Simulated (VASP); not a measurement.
# LaS (Fm-3m) in VASP: notebook, part 2 of 2

VASP 6.6.1. Earlier steps stand in the parts before.

**4. Relaxation of cell and atoms, PBEsol, target pressure 45 GPa, at which the enthalpy is minimised**

Input file INCAR:

```
SYSTEM = LaS
ALGO = Normal
EDIFF = 1E-7
EDIFFG = -0.03
ENCUT = 500
GGA = PS
GGA_COMPAT = .FALSE.
IBRION = 2
ISIF = 3
ISMEAR = -1
LASPH = .TRUE.
LCHARG = .FALSE.
LMAXMIX = 6
LREAL = .FALSE.
LWAVE = .FALSE.
NELM = 200
NELMIN = 4
NSW = 80
PREC = Accurate
PSTRESS = 450.0
SIGMA = 0.05
```

Input file KPOINTS:

```
k-points
0
G
  7 7 7
  0 0 0
```

Input file POSCAR:

```
LaS
1.0
    0.0000000000      2.9250000000      2.9250000000
    2.9250000000      0.0000000000      2.9250000000
    2.9250000000      2.9250000000      0.0000000000
La S
1 1
Direct
    0.0000000000      0.0000000000      0.0000000000
    0.5000000000      0.5000000000      0.5000000000
```

Potentials or basis: VASP PAW PBE potentials, release 64 (La, S).

Launch:

```console
> cat potpaw_PBE.64/La/POTCAR potpaw_PBE.64/S/POTCAR > POTCAR
> mpirun -np 1 vasp_std > vasp.out
```

OUTCAR:

```text
SYSTEM = LaS
   EDIFF = 1E-7
   EDIFFG = -0.03
   ENCUT = 500
   GGA = PS
   IBRION = 2
   ISIF = 3
   ISMEAR = -1
   LASPH = .TRUE.
   LREAL = .FALSE.
   NELM = 200
   NELMIN = 4
   NSW = 80
   PREC = Accurate
   PSTRESS = 450.0

 ion  position               nearest neighbor table
   1  0.000  0.000  0.000-   2 2.92   2 2.92   2 2.92   2 2.92   2 2.92   2 2.92
   2  0.500  0.500  0.500-   1 2.92   1 2.92   1 2.92   1 2.92   1 2.92   1 2.92

  LATTYP: Found a face centered cubic cell.
 ALAT       =     5.8500000000

  Lattice vectors:

 A1 = (   0.0000000000,   2.9250000000,   2.9250000000)
 A2 = (   2.9250000000,   0.0000000000,   2.9250000000)
 A3 = (   2.9250000000,   2.9250000000,   0.0000000000)

Analysis of symmetry for initial positions (statically):
=====================================================================
 Subroutine PRICEL returns:
 Original cell was already a primitive cell.

 Routine SETGRP: Setting up the symmetry group for a
 face centered cubic supercell.

 Subroutine GETGRP returns: Found 48 space group operations
 (whereof 48 operations were pure point group operations)
 out of a pool of 48 trial point group operations.

The static configuration has the point symmetry O_h .

Analysis of symmetry for dynamics (positions and initial velocities):
=====================================================================
 Subroutine PRICEL returns:
 Original cell was already a primitive cell.

 Routine SETGRP: Setting up the symmetry group for a
 face centered cubic supercell.

 Subroutine GETGRP returns: Found 48 space group operations
 (whereof 48 operations were pure point group operations)
 out of a pool of 48 trial point group operations.

The dynamic configuration has the point symmetry O_h .

 Subroutine INISYM returns: Found 48 space group operations
 (whereof 48 operations are pure point group operations),
 and found     1 'primitive' translations

----------------------------------------------------------------------------------------

                                     Primitive cell

  volume of cell :      50.0504

  direct lattice vectors                    reciprocal lattice vectors
     0.000000000  2.925000000  2.925000000    -0.170940171  0.170940171  0.170940171
     2.925000000  0.000000000  2.925000000     0.170940171 -0.170940171  0.170940171
     2.925000000  2.925000000  0.000000000     0.170940171  0.170940171 -0.170940171

  length of vectors
     4.136574670  4.136574670  4.136574670     0.296077061  0.296077061  0.296077061

  position of ions in fractional coordinates (direct lattice)
     0.000000000  0.000000000  0.000000000
     0.500000000  0.500000000  0.500000000

  ion indices of the primitive-cell ions
   primitive index   ion index
                 1           1
                 2           2

----------------------------------------------------------------------------------------

 KPOINTS: k-points

Automatic generation of k-mesh.
 Grid dimensions read from file:
 generate k-points for:    7    7    7

 Generating k-lattice:

  Cartesian coordinates                     Fractional coordinates (reciprocal lattice)
    -0.024420024  0.024420024  0.024420024     0.142857143  0.000000000  0.000000000
     0.024420024 -0.024420024  0.024420024     0.000000000  0.142857143  0.000000000
     0.024420024  0.024420024 -0.024420024     0.000000000  0.000000000  0.142857143

  Length of vectors
     0.042296723  0.042296723  0.042296723

  Shift w.r.t. Gamma in fractional coordinates (k-lattice)
     0.000000000  0.000000000  0.000000000

 Subroutine IBZKPT returns following result:
 ===========================================

 Found     20 irreducible k-points:

 Following reciprocal coordinates:
            Coordinates               Weight
  0.000000  0.000000  0.000000      1.000000
  0.142857  0.000000  0.000000      8.000000
  0.285714  0.000000  0.000000      8.000000
  0.428571  0.000000  0.000000      8.000000
  0.142857  0.142857  0.000000      6.000000
  0.285714  0.142857  0.000000     24.000000
[... 12 lines left out ...]
 -0.428571  0.428571  0.142857     24.000000
 -0.285714  0.428571  0.142857     24.000000
   k-points           NKPTS =     20   k-points in BZ     NKDIM =     20   number of bands    NBANDS=     12
   number of dos      NEDOS =    301   number of ions     NIONS =      2
   total plane-waves  NPLWV =  27000
   dimension x,y,z NGX =    30 NGY =   30 NGZ =   30
   dimension x,y,z NGXF=    60 NGYF=   60 NGZF=   60
   ions per type =               1   1
   NGX,Y,Z   is equivalent  to a cutoff of  12.06, 12.06, 12.06 a.u.
   NGXF,Y,Z  is equivalent  to a cutoff of  24.11, 24.11, 24.11 a.u.
 SYSTEM =  LaS
   PREC   = accura    normal or accurate (medium, high low for compatibility)
   ISTART =      0    job   : 0-new  1-cont  2-samecut
   ICHARG =      2    charge: 1-file 2-atom 10-const
   ISPIN  =      1    spin polarized calculation?
   LNONCOLLINEAR =      F non collinear calculations
   LSORBIT =      F    spin-orbit coupling
   LASPH  =      T    aspherical Exc in radial PAW
   ENCUT  =  500.0 eV  36.75 Ry    6.06 a.u.   7.54  7.54  7.54*2*pi/ulx,y,z
   NELM   =    200;   NELMIN=  4; NELMDL= -5     # of ELM steps
   EDIFF  = 0.1E-06   stopping-criterion for ELM
   LREAL  =      F    real-space projection
   EDIFFG = -.3E-01   stopping-criterion for IOM
   NSW    =     80    number of steps for IOM
   IBRION =      2    ionic relax: 0-MD 1-quasi-New 2-CG
   NFREE  =      1    steps in history (QN), initial steepest desc. (CG)
   ISIF   =      3    stress and relaxation
   ISYM   =      2    0-nonsym 1-usesym 2-fastsym
   POTIM  = 0.5000    time-step for ionic-motion
   TEBEG  =    0.0;   TEEND  =   0.0 temperature during run
   PSTRESS=  450.0 pullay stress
   NELECT =      17.0000    total number of electrons
   NUPDOWN=      -1.0000    fix difference up-down
   EMIN   =  10.00;   EMAX   =-10.00  energy-range for DOS
   EFERMI =   0.00;   METHOD = LEGACY
   ISMEAR =    -1;   SIGMA  =   0.05  broadening in eV -4-tet -1-fermi 0-gaus
   EFERMI_NEDOS =   21; number of points for ismear=-14 and -15
   IALGO  =     38    algorithm
   IMIX   =      4    mixing-type and parameters
     AMIX     =   0.40;   BMIX     =  1.00
     AMIX_MAG =   1.60;   BMIX_MAG =  1.00
  volume/ion in A,a.u.               =      25.03       168.88
  Fermi-wavevector in a.u.,A,eV,Ry     =   1.142234  2.158510 17.751516  1.304700
  Thomas-Fermi vector in A             =   2.278933
   LORBIT       =      0    0 simple, 1 ext, 2 COOP (PROOUT), +10 PAW based schemes
   GGA     = PS    functional components
   LHFCALC =     F    Hartree Fock is set to
   AEXX    =    0.0000 exact exchange contribution
   IVDW    =     0    specifies the selected vdW correction
   LEPSILON=     F    determine dielectric tensor
   LRPA    =     F    only Hartree local field effects (RPA)
 conjugate gradient relaxation of ions
 non-spin polarized calculation
  energy-cutoff  :      500.00
  volume of cell :       50.05
 maximum number of plane-waves:      1283
 NGX is ok and might be reduce to    30
   NGX = 15   NGY = 15   NGZ = 15

--------------------------------------- Ionic step        1  -------------------------------------------

 number of electron      16.9999998 magnetization

 Free energy of the ion-electron system (eV)
  ---------------------------------------------------
  ext. energy  EPLUGINS =         0.00000000
  ---------------------------------------------------
  free energy    TOTEN  =       -14.18584820 eV

  energy without entropy =      -14.17286217  energy(sigma->0) =      -14.17935519

 E-fermi :   8.8874     XC(G=0): -10.2500

 val. band max:        8.8615814953   @ k =  -0.1429   0.1429   0.0000
 cond. band min:       8.9126390071   @ k =   0.1429   0.0000   0.0000
 fundamental gap:      0.0510575118
 Fermi energy:         8.8874147696

 k-point     1 :       0.0000    0.0000    0.0000
  band No.  band energies     occupation
      1     -24.2079      2.00000
      2      -7.7208      2.00000
      3      -7.7208      2.00000
      4      -7.7208      2.00000
      5      -5.0693      2.00000
      6       5.5677      2.00000
      7       5.5677      2.00000
      8       5.5677      2.00000
      9       8.9671      0.33747
     10       8.9671      0.33747
     11       8.9671      0.33747
     12       9.9610      0.00000
[... 392 lines left out ...]
  energy  without entropy=      -13.7768765554  energy(sigma->0) =      -13.78213149

  enthalpy is  TOTEN    =        -2.0939750190 eV   P V=       11.6934114036

[... ionic steps 4 to 13 ...]

--------------------------------------- Ionic step       14  -------------------------------------------

 number of electron      17.0000000 magnetization

------------------------ aborting loop because EDIFF is reached ----------------------------------------
[... 71 lines left out ...]
--------------------------------------- Ionic step       16  -------------------------------------------

 number of electron      17.0000000 magnetization

 Free energy of the ion-electron system (eV)
  ---------------------------------------------------
  ext. energy  EPLUGINS =         0.00000000
  ---------------------------------------------------
  free energy    TOTEN  =       -12.91051943 eV

  energy without entropy =      -12.90199901  energy(sigma->0) =      -12.90625922

 E-fermi :  12.0500     XC(G=0): -11.6246

 val. band max:       12.0252968781   @ k =   0.0000   0.0000   0.0000
 cond. band min:      12.1616348712   @ k =  -0.2857   0.4286   0.1429
 fundamental gap:      0.1363379931
 Fermi energy:        12.0500099260

 k-point     1 :       0.0000    0.0000    0.0000
  band No.  band energies     occupation
      1     -20.1028      2.00000
      2      -3.3766      2.00000
      3      -3.3766      2.00000
      4      -3.3766      2.00000
      5      -2.0277      2.00000
      6       8.9302      2.00000
      7       8.9302      2.00000
      8       8.9302      2.00000
      9      12.0253      1.24222
     10      12.0253      1.24222
     11      12.0253      1.24222
     12      13.4361      0.00000
[... 316 lines left out ...]
  energy  without entropy=      -12.9019990118  energy(sigma->0) =      -12.90625922

  enthalpy is  TOTEN    =        -2.4617705247 eV   P V=       10.4487489023

 reached required accuracy - stopping structural energy minimisation
```

It took 1.8 min on 1 thread of Intel Xeon 6975P-C (Granite Rapids), shared host; peak memory 0.21 GiB.

What came out:

| Property | Result |
| --- | --- |
| Free energy | -12.9105 eV |
| Relaxed volume | 18.60 Å³/atom |
| Relaxed cell | a = 3.747 Å, b = 3.747 Å, c = 3.747 Å, α = 60.00°, β = 60.00°, γ = 60.00° |
| Space group after relaxing (to 0.1 Å) | Fm-3m (No. 225) |
| Energy change on relaxing (the run minimises the enthalpy) | +637.7 meV/atom |
| Ionic steps | 16 |
| Pressure after relaxing | 44.8 GPa |
| Band gap on the k mesh | zero (an odd number of electrons rules out a gap without spin polarisation) |

The path:
```tsv
step	energy change (eV)	largest force (eV/Å)	pressure (GPa)	volume (Å³)
1	0.0000	0.0000	-1.98	50.05
2	42.2797	0.0000	954.00	13.49
3	0.3985	0.0000	20.66	41.63
4	0.8980	0.0000	35.10	38.72
5	1.3132	0.0000	45.75	37.07
6	1.2474	0.0000	44.11	37.30
7	1.2492	0.0000	44.16	37.30
8	1.2548	0.0000	44.30	37.28
9	1.2549	0.0000	44.30	37.28
10	1.2550	0.0000	44.30	37.27
11	1.2554	0.0000	44.31	37.27
12	1.2560	0.0000	44.32	37.27
13	1.2573	0.0000	44.36	37.27
14	1.2598	0.0000	44.42	37.26
15	1.2650	0.0000	44.55	37.24
16	1.2753	0.0000	44.81	37.20
```

Final structure:
```
La S
1.0
     0.00000    2.64958    2.64958
     2.64958    0.00000    2.64958
     2.64958    2.64958    0.00000
La S
1 1
Direct
  0.00000 0.00000 0.00000
  0.50000 0.50000 0.50000
```

Levels at points of the mesh, in eV from the Fermi level:
```
           k point  band 7  band 8  band 9  band 10  band 11  band 12
(0.00, 0.00, 0.00)   -3.12   -3.12   -0.02    -0.02    -0.02     1.39
```

Caveat: the cell is relaxed towards a set pressure, so the run minimises the enthalpy, not the energy; the volume moved by over 15 % at a fixed basis, so the end points are rough; the PAW data sets were made with another functional, which shifts forces and pressure a little; spin-orbit coupling is left out, which moves the levels of the heavy elements.

**5. Overview**

| cell | gap on the mesh (eV) | pressure (GPa) |
| --- | --- | --- |
| relaxed to 15 GPa | none | 15.0 |
| relaxed to 30 GPa | none | 30.2 |
| relaxed to 45 GPa | none | 44.8 |

Alike in all rows: task relaxation of cell and atoms; level PBEsol; potentials or basis VASP PAW PBE potentials, release 64 (La, S); no spin polarisation; k mesh 7 × 7 × 7; cutoff (eV) 500; smearing fermi-dirac 0.05 eV.

Caveats: the cell is relaxed towards a set pressure, so the run minimises the enthalpy, not the energy; the PAW data sets were made with another functional, which shifts forces and pressure a little; spin-orbit coupling is left out, which moves the levels of the heavy elements; the volume moved by over 15 % at a fixed basis, so the end points are rough (at least some runs).

Absolute energies hang on the potentials; compare differences alone.
